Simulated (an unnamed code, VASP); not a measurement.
# Cross-check of CuSiO3 between VASP and the unnamed code

One calculation is typed for both programs; each brings its own data sets and cutoff. How far apart do they land? The cell is taken from a series of VASP runs on this material, whose earlier steps may have relaxed, scaled or displaced it; both programs get it as it stands.

Calculated with the unnamed code; plane waves, with VASP 6.6.1 beside it; single point at PBEsol, DFT+U.

### 1. The structure

Symmetry: Pmma, No. 51, orthorhombic system. Conventional cell: a = 8.958 Å, b = 2.860 Å, c = 4.918 Å, α = 90.00°, β = 90.00°, γ = 90.00°. Nearest to Si lie 4 O at 1.64 to 1.67 Å. Nearest to Cu lie 4 O at 1.93 Å. Nearest to O lie 1 Si at 1.64 Å and 2 Cu at 1.93 Å. Nearest to O lie 2 Si at 1.67 Å. Farther neighbours and most contacts between anions are not listed.

### 2. The unnamed code: single point, PBEsol, DFT+U

The unnamed code runs on its default PAW (the set named soft_2) files.

With cell and atoms fixed, the geometry can't cause a difference; cores, projectors, grids and the points listed under the comparison can.

The input, input.yaml:

```yaml
crystal:
  lattice:
    - [8.958139, 0.0, 0.0]
    - [0.0, 5.720506, 0.0]
    - [0.0, 2.860253, 4.918236]
  atoms:
    - { symbol: Si, position: [0.75, 0.8110705, 0.877859] }
    - { symbol: Si, position: [0.75, 0.3110705, 0.877859] }
    - { symbol: Si, position: [0.25, 0.1889295, 0.122141] }
    - { symbol: Si, position: [0.25, 0.6889295, 0.122141] }
    - { symbol: Cu, position: [0.5, 0.75, 0.5], spin: 1.0 }
    - { symbol: Cu, position: [0.5, 0.25, 0.5], spin: -1.0 }
    - { symbol: Cu, position: [0.0, 0.75, 0.5], spin: 1.0 }
    - { symbol: Cu, position: [0.0, 0.25, 0.5], spin: -1.0 }
    - { symbol: O, position: [0.597254, 0.9021715, 0.695657] }
    - { symbol: O, position: [0.597254, 0.4021715, 0.695657] }
    - { symbol: O, position: [0.402746, 0.0978285, 0.304343] }
    - { symbol: O, position: [0.402746, 0.5978285, 0.304343] }
    - { symbol: O, position: [0.902746, 0.9021715, 0.695657] }
    - { symbol: O, position: [0.902746, 0.4021715, 0.695657] }
    - { symbol: O, position: [0.097254, 0.0978285, 0.304343] }
    - { symbol: O, position: [0.097254, 0.5978285, 0.304343] }
    - { symbol: O, position: [0.25, 0.527384, 0.945232] }
    - { symbol: O, position: [0.25, 0.027384, 0.945232] }
    - { symbol: O, position: [0.75, 0.972616, 0.054768] }
    - { symbol: O, position: [0.75, 0.472616, 0.054768] }
hamiltonian:
  xc: pbesol
  pseudopotentials: { kind: paw }
  hubbard: { sites: [{ species: Cu, l: d, u_eff: 6.0 }] }
magnetization:
  spin_polarized: true
kpoints:
  mp_grid: { grid: [4, 6, 6] }
scf:
  occupations: { method: fermi_dirac, width: 0.02 }
  n_extra_bands: 13
output:
  forces: true
  stress: true
  eigenvalues: true
```

The run is started by

```bash
> dft run input.yaml --threads 8 --pin off --max-ram 18432MiB --backend cpu --events-out ev --progress --plain --runs-dir out
```

Numbers of over 12 decimals in the logs are rounded to 6 here.

What it wrote:

```text
Si: projections on atomic orbitals take those of the free atom [Ne] 3s2 3p2, of charge +0.00 (hamiltonian.pseudopotentials.projection_atoms); the dataset's partial waves leave at most 6.1e-8 of an orbital's norm unspanned inside its sphere
Cu: projections on atomic orbitals take those of the free atom [Ne] 3s2 3p6 3d10 4s1, of charge +0.00 (hamiltonian.pseudopotentials.projection_atoms); the dataset's partial waves leave at most 2.0e-6 of an orbital's norm unspanned inside its sphere
O: projections on atomic orbitals take those of the free atom [He] 2s2 2p4, of charge +0.00 (hamiltonian.pseudopotentials.projection_atoms); the dataset's partial waves leave at most 1.9e-8 of an orbital's norm unspanned inside its sphere
scf.n_extra_bands = 13 over 82 filled bands (N_el = 164.0): the run solves 95 bands
Engine: dft, aarch64-unknown-linux-gnu
Pseudopotentials: kind: paw
Pseudopotential: Si, paw, valence charge 4, recommended cutoff 420 eV (normal), Si.paw
Pseudopotential: Cu, paw, valence charge 19, recommended cutoff 420 eV (normal), Cu.paw
Pseudopotential: O, paw, valence charge 6, recommended cutoff 420 eV (normal), O.paw
Functional definition: PBEsol
  exchange = pbesol_x
  correlation = pbesol_c
Crystal: 20 atoms, lattice volume = 252.035 Å³
Basis set: ecut = 420 eV, 4965 PW (Γ), exchange–correlation on 120×80×80 points (8 copies of the dense FFT grid, shifted against one another)
Bands: 95, of which v1, the nominal top of the filled ones, is band 82 counted from 1 (81 counted from 0)
Symmetry: 8 space group operations
Space group: Cmcm (ITA 63), of the structure as read, at distance tolerance 6.3e-5 Å
Magnetic group: BNS 63.467 (UNI 565), of the structure as read, at distance tolerance 6.3e-5 Å
k-points: 39 of 144
Non-local potential: Si, projectors of the file, l = 0: 2, l = 1: 2, l = 2: 2
Non-local potential: Cu, projectors of the file, l = 0: 3, l = 1: 2, l = 2: 3, l = 3: 1
Non-local potential: O, projectors of the file, l = 0: 2, l = 1: 2, l = 2: 1
PAW form: soft (Blöchl's): semilocal exchange-correlation on the pseudo side does not see the compensation charge
PAW frozen core: Si, regenerated for the run's functional, and the local potential with it (the file was generated under x = pbe(κ = 0.804, μ = 0.219515), c = pbe(β = 0.066725))
PAW frozen core: Cu, regenerated for the run's functional, and the local potential with it (the file was generated under x = pbe(κ = 0.804, μ = 0.219515), c = pbe(β = 0.066725))
PAW frozen core: O, regenerated for the run's functional, and the local potential with it (the file was generated under x = pbe(κ = 0.804, μ = 0.219515), c = pbe(β = 0.066725))
PAW one-centre angular grid: Si, 110 points (default); XC on 64 Gauss nodes
PAW one-centre angular grid: Cu, 590 points (default); XC on 64 Gauss nodes
PAW one-centre angular grid: O, 110 points (default); XC on 64 Gauss nodes
Initial density: superposition of atomic densities (chi_scale 0.1, normalization cell, long waves kept (reshape's long-wave potential 0.19 eV rms))
Starting moments: Σ|m| = 4 μB on 4 of 20 sites
Starting magnetic order: antiferromagnet; a translation exchanges its spin sublattices: spin-degenerate at every k-point
Initial wavefunctions: pseudopotential atomic-orbital guess
Functional: x = pbesol(κ = 0.804, μ = 0.123457), c = pbesol(β = 0.046)
SCF iter   1: F=—  HF=-35578.813215 eV  |F-HF|=—  |Δ(HF+E_count)|=         —  Δρ=8.10e-2 (↑8.10e-2 ↓8.10e-2)  dr2=3.61e1  dr2_m=6.76e0  M=0.000 μB ∫|m|=1.188 μB  β_m=0.30  ethr=3.10e-3  ⟨swp⟩=6.3  Hψ=14580  notcnv=0  defer=12
preconditioner: auto → Kerker (q_TF=auto, 2.540 Å⁻¹)  [metal: Δε(μ)=0.041 eV  Ē_g=13.553 eV  σ=0.020 eV  W_gap=0.44  n_scr=66 (ndim 8)  ℏωp=26.9 eV  f_vac=0.064  D(μ)=8.82/eV (n_scr^D=66)]
spin=Collinear: Kerker preconditioning applied to the charge; magnetization (m = ρ↑ − ρ↓) channel mixes plain (no charge-response kernel on spin).
SCF iter   2: F=—  HF=-35573.425190 eV  |F-HF|=—  |Δ(HF+E_count)|=    5.39e0  Δρ=3.64e-2 (↑3.64e-2 ↓3.64e-2)  dr2=9.41e0  dr2_m=1.43e0  M=0.000 μB ∫|m|=2.301 μB  β_m=0.30  ethr=3.10e-3  ⟨swp⟩=3.0  Hψ=8049  notcnv=0  defer=195
preconditioner: auto → Resta (q_TF=auto, 2.540 Å⁻¹)  ε∞=5.3  [insulator: Δε(μ)=0.099 eV  Ē_g=12.993 eV  σ=0.020 eV  W_gap=0.85  n_scr=66 (ndim 8)  ℏωp=26.9 eV  f_vac=0.067  D(μ)=0.61/eV (n_scr^D=0)  ε∞_Penn≈5.3]
spin=Collinear: Resta preconditioning applied to the charge; magnetization (m = ρ↑ − ρ↓) channel mixes plain (no charge-response kernel on spin).
SCF iter   3: F=—  HF=-35572.166775 eV  |F-HF|=—  |Δ(HF+E_count)|=    1.26e0  Δρ=2.06e-2 (↑2.06e-2 ↓2.06e-2)  dr2=3.21e0  dr2_m=3.70e-1  M=0.000 μB ∫|m|=2.748 μB  β_m=0.30  ethr=3.10e-3  ⟨swp⟩=3.2  Hψ=6861  notcnv=0  defer=224
SCF iter   4: F=—  HF=-35572.289182 eV  |F-HF|=—  |Δ(HF+E_count)|=   1.22e-1  Δρ=1.34e-2 (↑1.34e-2 ↓1.34e-2)  dr2=6.24e-1  dr2_m=1.51e-1  M=0.000 μB ∫|m|=3.181 μB  β_m=1.00  ethr=1.96e-3  ⟨swp⟩=3.3  Hψ=6138  notcnv=0  defer=224
SCF iter   5: F=—  HF=-35572.998023 eV  |F-HF|=—  |Δ(HF+E_count)|=   7.09e-1  Δρ=9.51e-3 (↑9.51e-3 ↓9.51e-3)  dr2=4.57e-1  dr2_m=7.77e-2  M=0.000 μB ∫|m|=3.497 μB  β_m=1.00  ethr=3.80e-4  ⟨swp⟩=3.0  Hψ=6730  notcnv=0  defer=274
[...]
SCF iter  10: F=—  HF=-35573.912617 eV  |F-HF|=—  |Δ(HF+E_count)|=   6.85e-2  Δρ=2.03e-3 (↑2.03e-3 ↓2.03e-3)  dr2=1.23e-2  dr2_m=6.31e-3  M=0.000 μB ∫|m|=3.669 μB  β_m=0.31  ethr=1.99e-5  ⟨swp⟩=2.0  Hψ=5822  notcnv=0  defer=311
SCF iter  11: F=—  HF=-35573.994133 eV  |F-HF|=—  |Δ(HF+E_count)|=   8.15e-2  Δρ=8.65e-4 (↑8.65e-4 ↓8.65e-4)  dr2=2.65e-3  dr2_m=2.28e-4  M=0.000 μB ∫|m|=3.703 μB  β_m=0.51  ethr=7.49e-6  ⟨swp⟩=2.3  Hψ=6923  notcnv=0  defer=310
SCF iter  12: F=—  HF=-35574.013577 eV  |F-HF|=—  |Δ(HF+E_count)|=   1.94e-2  Δρ=4.10e-4 (↑4.10e-4 ↓4.10e-4)  dr2=4.77e-4  dr2_m=1.27e-4  M=0.000 μB ∫|m|=3.735 μB  β_m=0.76  ethr=1.62e-6  ⟨swp⟩=2.1  Hψ=7501  notcnv=0  defer=306
SCF iter  13: F=—  HF=-35574.013966 eV  |F-HF|=—  |Δ(HF+E_count)|=   3.89e-4  Δρ=9.63e-5 (↑9.63e-5 ↓9.63e-5)  dr2=5.30e-5  dr2_m=6.24e-6  M=0.000 μB ∫|m|=3.731 μB  β_m=0.81  ethr=2.91e-7  ⟨swp⟩=2.1  Hψ=6789  notcnv=0  defer=304
SCF iter  14: F=—  HF=-35574.013761 eV  |F-HF|=—  |Δ(HF+E_count)|=   2.05e-4  Δρ=5.76e-5 (↑5.76e-5 ↓5.76e-5)  dr2=1.23e-5  dr2_m=4.24e-6  M=0.000 μB ∫|m|=3.731 μB  β_m=0.83  ethr=3.23e-8  ⟨swp⟩=2.0  Hψ=5975  notcnv=0  defer=304
SCF iter  15: F=—  HF=-35574.013765 eV  |F-HF|=—  |Δ(HF+E_count)|=   3.89e-6  Δρ=1.93e-5 (↑1.93e-5 ↓1.93e-5)  dr2=2.15e-6  dr2_m=1.74e-7  M=0.000 μB ∫|m|=3.731 μB  β_m=0.91  ethr=7.48e-9  ⟨swp⟩=2.0  Hψ=5971  notcnv=0  defer=304
SCF iter  16: F=—  HF=-35574.013766 eV  |F-HF|=—  |Δ(HF+E_count)|=   1.13e-6  Δρ=1.16e-5 (↑1.16e-5 ↓1.16e-5)  dr2=7.95e-7  dr2_m=3.66e-8  M=0.000 μB ∫|m|=3.731 μB  β_m=0.96  ethr=1.31e-9  ⟨swp⟩=2.0  Hψ=5975  notcnv=0  defer=304
SCF iter  17: F=—  HF=-35574.013766 eV  |F-HF|=—  |Δ(HF+E_count)|=   2.72e-7  Δρ=5.54e-6 (↑5.54e-6 ↓5.54e-6)  dr2=1.51e-7  dr2_m=6.81e-9  M=0.000 μB ∫|m|=3.731 μB  β_m=0.96  ethr=4.85e-10  ⟨swp⟩=2.1  Hψ=6584  notcnv=0  defer=304
SCF iter  18: F=-35574.013766 eV  HF=-35574.013766 eV  |F-HF|=2.67e-9  |Δ(HF+E_count)|=   4.05e-8  Δρ=1.29e-6 (↑1.29e-6 ↓1.29e-6)  dr2=8.40e-9  dr2_m=1.11e-9  M=0.000 μB ∫|m|=3.731 μB  ethr=6.10e-11  ⟨swp⟩=12.3  Hψ=16415  notcnv=0
SCF 1 converged in 18 iterations: F = -35574.013766 eV  dr2 = 8.40e-9
  greatest PAW one-centre occupation: 1.000 electrons in one spin orbital (limit 2), on the Cu atom at site 7 (counted from 0), in its partial waves of l = 0
SCF converged after 18 iterations
Magnetization: 0.0000 μB (82.0000 up, 82.0000 down)
Absolute magnetization: 3.6987 μB (∫|ρ↑−ρ↓|, with the PAW one-centre terms)
Spin contamination: 1.9520 ħ² per cell (⟨S²⟩ above its minimum at these occupations)
Per-site moments (μB) at R_I (Å): [(-1.1340252460130434e-17, 0.674701), (2.3742399685987043e-18, 0.674701), (8.5552875388971e-18, 0.674701), (6.504154243728959e-18, 0.674701), (0.685820, 0.796699), (-0.685820, 0.796699), (0.685820, 0.796699), (-0.685820, 0.796699), (6.320229641911058e-17, 0.674701), (-5.54612341900127e-17, 0.674701), (-3.6274462244490005e-17, 0.674701), (1.665150969016197e-17, 0.674701), (5.1146114175731825e-17, 0.674701), (-4.353980214996067e-17, 0.674701), (-9.01899200355871e-17, 0.674701), (7.135651799338583e-17, 0.674701), (0.018402, 0.690528), (-0.018402, 0.690528), (0.018402, 0.690528), (-0.018402, 0.690528)]
Free energy (F): -35574.013766 eV
Harris-Foulkes:  -35574.013766 eV  (|F-HF|=2.67e-9)
Internal energy: -35574.013766 eV  (E = F + TS)
E sigma→0 (E₀):  -35574.013766 eV
Fermi energy:    5.817179 eV
--- Per-component energies (eV) ---
  E_band       = -2565.656403
  E_kinetic    = 3473.172556
  E_local      = -29796.272908  (includes V_loc(G=0)·N_el)
  E_nonlocal   = 2238.875229
  E_hartree    = 12801.891115
  E_xc         = -1443.770391
  E_vxc        = -1763.761444  (∫ρ·V_xc dr)
  E_hubbard    = 3.344823  (on-site DFT+U / exact-exchange correction)
  E_vhub       = -104.898753  (the Hubbard potential's part of the band-sum identity)
  E_paw        = -10322.707953  (= ΣΔE_a)
  E_vpaw       = -2216.574058  (= ΣTr[D̂ρ^β])
  E_aug_tail   = 0.031453  (compensation charges beyond the density's cutoff)
  E_ewald      = -12529.952196
  E_core_change = 1.374506  (= ΣΔE_core)
  E_smearing   = -0.000000  (= −TS)
  E_closure    = 0.000000  (closes the sum)
  Σ components = -35574.013766   (vs F -35574.013766, Δ=0.00e0)
--- Forces (eV/Å), atoms counted from 1 ---
  atom   1  Si     0.00000000    -0.00000000    -0.07613243
  atom   2  Si     0.00000000     0.00000000    -0.07613243
  atom   3  Si     0.00000000    -0.00000000     0.07613243
  atom   4  Si     0.00000000     0.00000000     0.07613243
  atom   5  Cu    -0.00000000    -0.00000000     0.00000000
  atom   6  Cu     0.00000000    -0.00000000     0.00000000
  atom   7  Cu     0.00000000    -0.00000000     0.00000000
  atom   8  Cu     0.00000000    -0.00000000     0.00000000
  atom   9  O      0.01706416    -0.00000000    -0.09904089
  atom  10  O      0.01706416     0.00000000    -0.09904089
  atom  11  O     -0.01706416    -0.00000000     0.09904089
  atom  12  O     -0.01706416     0.00000000     0.09904089
  atom  13  O     -0.01706416    -0.00000000    -0.09904089
  atom  14  O     -0.01706416     0.00000000    -0.09904089
  atom  15  O      0.01706416    -0.00000000     0.09904089
  atom  16  O      0.01706416     0.00000000     0.09904089
  atom  17  O      0.00000000     0.00000000     0.15589984
  atom  18  O      0.00000000     0.00000000     0.15589984
  atom  19  O      0.00000000     0.00000000    -0.15589984
  atom  20  O      0.00000000     0.00000000    -0.15589984
  max |Σ_I F_I| component: 2.78e-17 eV/Å
--- Stress (GPa, compression-positive) ---
       -3.191825       0.000000       0.000000
        0.000000      -4.223468       0.000000
        0.000000       0.000000      -2.872387
  P = ⅓ Tr σ = -3.4292 GPa (-34.292 kbar)
--- Band table (eV; the first three rows and the last of 78) ---
  k-point 0 ↑: bands = [... 78 lower, 4.2988, 4.5527, 4.5859, 4.6957, 7.2278, 7.3868, 8.6712, 10.3228, ... 9 higher]
  k-point 1 ↑: bands = [... 78 lower, 4.4745, 4.5888, 4.5951, 4.6873, 7.2252, 7.3827, 8.9902, 10.4711, ... 9 higher]
  k-point 2 ↑: bands = [... 78 lower, 4.5910, 4.6124, 4.6703, 4.6921, 7.2199, 7.3748, 9.8049, 10.8306, ... 9 higher]
  k-point 38 ↓: bands = [... 78 lower, 4.3270, 4.3270, 4.5588, 4.5588, 7.0401, 7.0401, 11.2130, 11.2130, ... 9 higher]
Occupation matrices written to <dir>
```

The job ended after 24 s (8 threads of Arm Neoverse V2, shared host; peak memory 2.4 GiB).

In the SCF lines HF is the Harris–Foulkes energy and dr2 the Hartree energy of the density residual, in eV; the loop may stop once dr2 is under the threshold and the program's other checks hold. Hψ counts applications of the Hamiltonian.

The run ends at a pressure of -3.43 GPa, with forces up to 0.16 eV/Å.

[end of part 1 of 2]

[Lines on the potential files, build, host, timing and source positions are cut from VASP's logs without a mark.]

[Logs are printed without paths, hosts, clocks, repeated set-up lines and the standing remarks that a program may print on its own settings, such as how far it seeks lower states.]

[Hosts, paths, dates, database ids (printed as entryN), source tags and the programs' standing remarks are cut or masked in the printed files.]
